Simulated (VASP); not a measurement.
The system is KH.

```
CELL_PARAMETERS angstrom
3.50223 0.00000 0.00000
0.00000 3.97945 0.00000
-0.96490 0.00000 5.11148
ATOMIC_POSITIONS crystal
K 0.30800 0.25000 0.70500
K 0.69200 0.75000 0.29500
H 0.15700 0.25000 0.21000
H 0.84300 0.75000 0.79000
```

The cell was built by a generator and needn't be a form met in nature.

| Quantity | Value |
| --- | --- |
| Program | VASP 6.6.1 |
| Task | relaxation of cell and atoms |
| Functional | PBE |
| Potentials or basis | VASP PAW PBE potentials, release 64 (K_sv, H) |
| Cutoff | 600 eV |
| k mesh | 8 × 7 × 5 |
| Occupations | gaussian, width 0.05 eV |
| Spin | no spin polarisation |

At the start: pressure 4.9 GPa; volume 17.81 Å³/atom.

Q: How do energy, volume and symmetry change on relaxing?

A: Over 21 steps the energy falls by 169.4 meV/atom and the volume is 23.06 Å³/atom (+29.5 %); space group Fm-3m (No. 225, to 0.05 Å).

Step by step:
```csv
step,energy change (eV),largest force (eV/Å),pressure (GPa),volume (Å³)
1,0.0000,1.0097,4.93,71.24
2,-0.2301,0.7226,2.76,77.04
3,-0.4384,0.3302,-0.01,89.16
4,-0.4520,0.3150,-0.53,92.78
5,-0.4530,0.3111,-0.66,93.79
6,-0.4881,0.2747,-0.49,92.79
7,-0.5540,0.1713,0.10,89.76
8,-0.4840,0.5715,1.61,83.55
9,-0.5635,0.2133,0.43,88.24
10,-0.5894,0.2001,0.23,89.74
11,-0.6222,0.1653,-0.23,93.22
12,-0.6231,0.1594,-0.31,93.86
13,-0.6438,0.1172,-0.05,92.29
14,-0.6526,0.1065,0.26,90.57
15,-0.6688,0.0685,0.00,92.27
16,-0.6725,0.0729,-0.17,93.45
17,-0.6766,0.0226,0.06,91.88
18,-0.6767,0.0187,0.11,91.57
19,-0.6774,0.0135,-0.03,92.47
20,-0.6774,0.0107,-0.02,92.35
21,-0.6775,0.0046,0.00,92.25
```

Final structure:
```
K H
1.0
     4.00300    0.00000    0.36838
     0.00000    4.03147    0.00000
    -0.54132    0.00000    5.66661
K H
2 2
Direct
  0.25068 0.25000 0.75028
  0.74932 0.75000 0.24972
  0.24853 0.25000 0.24985
  0.75147 0.75000 0.75015
```

Caveat: the volume moved by over 15 % at a fixed basis, so the end points are rough.

The PBE cell relaxation behind this (4 atoms in its input) took 21 min of wall time on one MPI rank of Intel Xeon Platinum 8375C (Ice Lake). Command: `mpirun -np 1 vasp_std > vasp.out`. The host was shared, so the time is rough.
